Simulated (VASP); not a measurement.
Computed with PBE GGA, VASP's PBE PAW potentials (set 64) (plane waves; VASP).

The input files of a VASP run:

**POSCAR**
```
Cd(100) slab
1
    5.9145480227     0.0000000000     0.0000000000
   -0.0000000000     3.0048406256     0.0000000000
    0.0000000000     0.0000000000    30.7386473897
Cd
12
Direct
  0.2500000000   0.5000000000   0.2808433223
  0.7500000000   0.0000000000   0.2800613787
  0.2500000000   0.0000000000   0.3701767992
  0.7500000000   0.5000000000   0.3701023168
  0.2500000000   0.5000000000   0.4568890194
  0.7500000000   0.0000000000   0.4574813288
  0.2500000000   0.0000000000   0.5425186712
  0.7500000000   0.5000000000   0.5431109806
  0.2500000000   0.5000000000   0.6298976832
  0.7500000000   0.0000000000   0.6298232008
  0.2500000000   0.0000000000   0.7199386213
  0.7500000000   0.5000000000   0.7191566777
```

File KPOINTS:
```
kpoints
0
Gamma
 5 9 1
0 0 0
```

**INCAR**
```
! general
SYSTEM  = Cd(100) slab
PREC    = Normal
ENCUT   = 400
LREAL   = .FALSE.
LASPH   = .TRUE.

! electronic loop
EDIFF   = 1E-5
NELM    = 100
NELMIN  = 4
ALGO    = Normal
LMAXMIX = 4

! smearing
ISMEAR  = 1
SIGMA   = 0.1

! functional
GGA     = PE

! ions
IBRION  = 2
NSW     = 120
ISIF    = 2
EDIFFG  = -0.03

! output
LWAVE   = .TRUE.
LCHARG  = .FALSE.

! other
LDIPOL  = .TRUE.
IDIPOL  = 3
DIPOL   = 0.5 0.5 0.5
```

POTCAR, in this order: Cd (PBE.64 set). Program: vasp_std.

Q: Predict the energy per atom (σ→0), band gap (on the k-mesh).

A: 
```yaml
energy per atom (σ→0): -66.2 kJ/mol of atoms
band gap (on the k-mesh): none (metal, semimetal or under 0.01 eV)
```

OSZICAR:
```
...
DAV:  12    -0.823010040740E+01    0.49378E-05   -0.81237E-05  2648   0.677E-02
   1 F= -.82301004E+01 E0= -.82287975E+01  d E =-.823010E+01
       N       E                     dE             d eps       ncg     rms          rms(c)
DAV:   1    -0.823025152986E+01   -0.14618E-03   -0.94316E-02  2628   0.108E+00    0.241E-02
DAV:   2    -0.823029419868E+01   -0.42669E-04   -0.43117E-04  2768   0.806E-02    0.115E-02
DAV:   3    -0.823029562926E+01   -0.14306E-05   -0.46741E-06  1508   0.960E-03    0.813E-03
DAV:   4    -0.823029965659E+01   -0.40273E-05   -0.27428E-06  1612   0.179E-02
   2 F= -.82302997E+01 E0= -.82289986E+01  d E =-.199249E-03
```

The cell is a thin slab with vacuum, built from Cd (hcp): (100) face.
